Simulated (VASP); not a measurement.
Computed with vdW-DF-cx, VASP's PBE PAW potentials (set 64) (plane waves; VASP 6.6.1).

Input for VASP

**INCAR**
```
SYSTEM  =  HfS2
PREC  =  Accurate; ENCUT  =  520; LREAL  =  .FALSE.
LASPH  =  .TRUE.
EDIFF  =  1E-6; NELM  =  100; ALGO  =  Normal
LMAXMIX  =  6
ISMEAR  =  0; SIGMA  =  0.05
GGA  =  CX; LUSE_VDW  =  .TRUE.; AGGAC  =  0.0
IBRION  =  2; NSW  =  60; ISIF  =  3
EDIFFG  =  -0.02
LWAVE  =  .FALSE.; LCHARG  =  .FALSE.
```

File KPOINTS:
```
Regular mesh
0
gamma
7 7 4
0 0 0
```

**POSCAR**
```
HfS2
1
    1.7984440474    -3.1149962549     0.0000000000
    1.7984440474     3.1149962549     0.0000000000
    0.0000000000     0.0000000000     5.8052206465
Hf S
1 2
Direct
  0.0000000000   0.0000000000   0.0000000000
  0.3333330000   0.6666670000   0.2484982130
  0.6666670000   0.3333330000   0.7515017870
```

POTCAR, in this order: Hf_pv S (PBE.64 set). Program: vasp_std.

What VASP printed:

OUTCAR:
```
 ion  position               nearest neighbor table
   1  0.000  0.000  0.000-   2 2.53   3 2.53   3 2.53   2 2.53   3 2.53   2 2.53
   2  0.333  0.667  0.248-   1 2.53   1 2.53   1 2.53
   3  0.667  0.333  0.752-   1 2.53   1 2.53   1 2.53
  LATTYP: Found a hexagonal cell.
 ALAT       =     3.5968879131
 C/A-ratio  =     1.6139565054
 Subroutine PRICEL returns:
 Original cell was already a primitive cell.
 Subroutine GETGRP returns: Found 12 space group operations
The static configuration has the point symmetry D_3d.
The dynamic configuration has the point symmetry D_3d.
 Subroutine INISYM returns: Found 12 space group operations
 Subroutine IBZKPT returns following result:
 Found     28 irreducible k-points:

 Following reciprocal coordinates:
            Coordinates               Weight
  0.000000  0.000000  0.000000      1.000000
  0.142857  0.000000  0.000000      6.000000
  0.285714 -0.000000  0.000000      6.000000
  0.428571  0.000000  0.000000      6.000000
  0.142857  0.142857  0.000000      6.000000
  0.285714  0.142857  0.000000     12.000000
  0.428571  0.142857  0.000000      6.000000
  0.285714  0.285714  0.000000      6.000000
  0.000000  0.000000  0.250000      2.000000
  0.142857  0.000000  0.250000      6.000000
  0.000000  0.142857  0.250000      6.000000
  0.285714 -0.000000  0.250000      6.000000
 -0.000000  0.285714  0.250000      6.000000
  0.428571  0.000000  0.250000      6.000000
  0.000000  0.428571  0.250000      6.000000
  0.142857  0.142857  0.250000     12.000000
  0.285714  0.142857  0.250000     12.000000
 -0.142857  0.428571  0.250000     12.000000
  0.428571  0.142857  0.250000     12.000000
  0.285714  0.285714  0.250000     12.000000
  0.000000  0.000000  0.500000      1.000000
  0.142857  0.000000  0.500000      6.000000
  0.285714 -0.000000  0.500000      6.000000
  0.428571  0.000000  0.500000      6.000000
  0.142857  0.142857  0.500000      6.000000
  0.285714  0.142857  0.500000     12.000000
  0.428571  0.142857  0.500000      6.000000
  0.285714  0.285714  0.500000      6.000000
   k-points           NKPTS =     28   k-points in BZ     NKDIM =     28   number of bands    NBANDS=     15
   number of dos      NEDOS =    301   number of ions     NIONS =      3
   total plane-waves  NPLWV =  37632
   dimension x,y,z NGX =    28 NGY =   28 NGZ =   48
   dimension x,y,z NGXF=    56 NGYF=   56 NGZF=   96
   ions per type =               1   2
   PREC   = accura    normal or accurate (medium, high low for compatibility)
   ISTART =      0    job   : 0-new  1-cont  2-samecut
   ICHARG =      2    charge: 1-file 2-atom 10-const
   ISPIN  =      1    spin polarized calculation?
   LNONCOLLINEAR =      F non collinear calculations
   LSORBIT =      F    spin-orbit coupling
   INIWAV =      1    electr: 0-lowe 1-rand  2-diag
   ENCUT  =  520.0 eV  38.22 Ry    6.18 a.u.   6.69  6.69 10.79*2*pi/ulx,y,z
   NELM   =    100;   NELMIN=  2; NELMDL= -5     # of ELM steps
   EDIFF  = 0.1E-05   stopping-criterion for ELM
   LREAL  =      F    real-space projection
   NLSPLINE    = F    spline interpolate recip. space projectors
   LMAXMIX     =    6 max onsite mixed and CHGCAR
   VOSKOWN=      0    Vosko Wilk Nusair interpolation
   EDIFFG = -.2E-01   stopping-criterion for IOM
   NSW    =     60    number of steps for IOM
   NBLOCK =      1;   KBLOCK =     60    inner block; outer block
   IBRION =      2    ionic relax: 0-MD 1-quasi-New 2-CG
   NFREE  =      1    steps in history (QN), initial steepest desc. (CG)
   ISIF   =      3    stress and relaxation
   ISYM   =      2    0-nonsym 1-usesym 2-fastsym
   TEIN   =    0.0    initial temperature
   TEBEG  =    0.0;   TEEND  =   0.0 temperature during run
...
```

OSZICAR:
```
       N       E                     dE             d eps       ncg     rms          rms(c)
DAV:   1     0.959825579634E+02    0.95983E+02   -0.11285E+04   840   0.131E+03
DAV:   2    -0.145429697229E+02   -0.11053E+03   -0.10803E+03  1099   0.254E+02
DAV:   3    -0.195859723884E+02   -0.50430E+01   -0.50322E+01  1169   0.499E+01
DAV:   4    -0.196453876280E+02   -0.59415E-01   -0.59395E-01  1121   0.628E+00
DAV:   5    -0.196467089821E+02   -0.13214E-02   -0.13211E-02  1199   0.854E-01    0.517E+01
DAV:   6    -0.180850058742E+02    0.15617E+01   -0.52185E+00   994   0.115E+01    0.380E+01
DAV:   7    -0.180435178838E+02    0.41488E-01   -0.16769E+00  1148   0.822E+00    0.326E+00
DAV:   8    -0.179894794054E+02    0.54038E-01   -0.25500E-01  1008   0.329E+00    0.188E+00
DAV:   9    -0.179863833327E+02    0.30961E-02   -0.31948E-02  1177   0.113E+00    0.822E-01
DAV:  10    -0.179864198246E+02   -0.36492E-04   -0.28580E-03  1134   0.321E-01    0.352E-01
DAV:  11    -0.179865161658E+02   -0.96341E-04   -0.66526E-04  1121   0.158E-01    0.397E-01
DAV:  12    -0.179864680252E+02    0.48141E-04   -0.18419E-04  1071   0.764E-02    0.706E-02
DAV:  13    -0.179864695248E+02   -0.14996E-05   -0.97337E-06  1218   0.229E-02    0.101E-02
DAV:  14    -0.179864699283E+02   -0.40347E-06   -0.97492E-07   855   0.686E-03
   1 F= -.17986470E+02 E0= -.17986470E+02  d E =-.179865E+02
       N       E                     dE             d eps       ncg     rms          rms(c)
DAV:   1    -0.180004860921E+02   -0.14017E-01   -0.52273E-01   973   0.547E+00    0.215E+00
DAV:   2    -0.179896686606E+02    0.10817E-01   -0.31047E-02  1015   0.124E+00    0.687E-01
DAV:   3    -0.179858533032E+02    0.38154E-02   -0.66027E-03  1036   0.560E-01    0.451E-01
DAV:   4    -0.179855366541E+02    0.31665E-03   -0.72004E-04  1253   0.197E-01    0.395E-01
DAV:   5    -0.179855058276E+02    0.30826E-04   -0.74016E-05  1050   0.528E-02    0.318E-02
DAV:   6    -0.179854945568E+02    0.11271E-04   -0.41989E-05  1106   0.451E-02    0.268E-02
DAV:   7    -0.179854950700E+02   -0.51325E-06   -0.17593E-06   859   0.109E-02
   2 F= -.17985495E+02 E0= -.17985495E+02  d E =0.974858E-03
       N       E                     dE             d eps       ncg     rms          rms(c)
DAV:   1    -0.179927635763E+02   -0.72690E-02   -0.16618E-01   959   0.308E+00    0.120E+00
DAV:   2    -0.179893255067E+02    0.34381E-02   -0.97419E-03   973   0.695E-01    0.386E-01
DAV:   3    -0.179881265695E+02    0.11989E-02   -0.21130E-03  1008   0.318E-01    0.256E-01
DAV:   4    -0.179880353591E+02    0.91210E-04   -0.21280E-04  1217   0.108E-01    0.227E-01
DAV:   5    -0.179880355550E+02   -0.19585E-06   -0.27101E-05  1085   0.314E-02    0.161E-02
DAV:   6    -0.179880334182E+02    0.21368E-05   -0.15079E-05  1082   0.266E-02    0.137E-02
DAV:   7    -0.179880332157E+02    0.20246E-06   -0.61640E-07   672   0.638E-03
   3 F= -.17988033E+02 E0= -.17988033E+02  d E =-.156329E-02
       N       E                     dE             d eps       ncg     rms          rms(c)
DAV:   1    -0.179886265169E+02   -0.59310E-03   -0.19749E-02   861   0.103E+00    0.255E-01
DAV:   2    -0.179883488376E+02    0.27768E-03   -0.15415E-03  1107   0.227E-01    0.809E-02
DAV:   3    -0.179883042799E+02    0.44558E-04   -0.11438E-04  1050   0.736E-02    0.482E-02
DAV:   4    -0.179882822813E+02    0.21999E-04   -0.39417E-05  1146   0.460E-02    0.250E-02
DAV:   5    -0.179882807326E+02    0.15487E-05   -0.31627E-06   985   0.131E-02    0.195E-02
DAV:   6    -0.179882811347E+02   -0.40212E-06   -0.11534E-06   581   0.804E-03
   4 F= -.17988281E+02 E0= -.17988281E+02  d E =-.247919E-03
```

**OUTCAR**
```
------------------------ aborting loop because EDIFF is reached ----------------------------------------
  FORCE on cell =-STRESS in cart. coord.  units (eV):
  Direction    XX          YY          ZZ          XY          YZ          ZX
  --------------------------------------------------------------------------------------
  Total       -0.0350326     -0.0350326     -0.0063485      0.0000000      0.0000000     -0.0000000
  in kB       -0.8587523     -0.8587522     -0.1556210      0.0000000      0.0000000     -0.0000000
  external PRESSURE =      -0.6243752 kB  Pullay stress =       0.0000000 kB
  volume of cell :       65.36
      direct lattice vectors                 reciprocal lattice vectors
     1.799481562 -3.116793283 -0.000000000     0.277857807 -0.160421290  0.000000000
     1.799481562  3.116793283 -0.000000000     0.277857807  0.160421290  0.000000000
    -0.000000000 -0.000000000  5.826796826     0.000000000  0.000000000  0.171620880
  FREE ENERGIE OF THE ION-ELECTRON SYSTEM (eV)
  ---------------------------------------------------
  free  energy   TOTEN  =       -17.9882811347 eV

  energy  without entropy=      -17.9882811347  energy(sigma->0) =      -17.98828113

 reached required accuracy - stopping structural energy minimisation
```
(Selected blocks of OUTCAR.)

**CONTCAR**
```
HfS2
   1.00000000000000
     1.7994815620863316   -3.1167932826900202   -0.0000000000000000
     1.7994815620863316    3.1167932826900202   -0.0000000000000000
    -0.0000000000000000   -0.0000000000000000    5.8267968256797804
  Hf              S
     1     2
Direct
     0.0000000000000000    1.0000000000000000    0.0000000000000000
     0.3333330000000032    0.6666669999999968    0.2493960387664325
     0.6666669999999968    0.3333330000000032    0.7506039612335675
```

The compound is HfS2 in the 1T layered structure. This run relaxes it. Symmetry was kept, so distortions that lower it aren't found. The start is the result of an earlier pass.
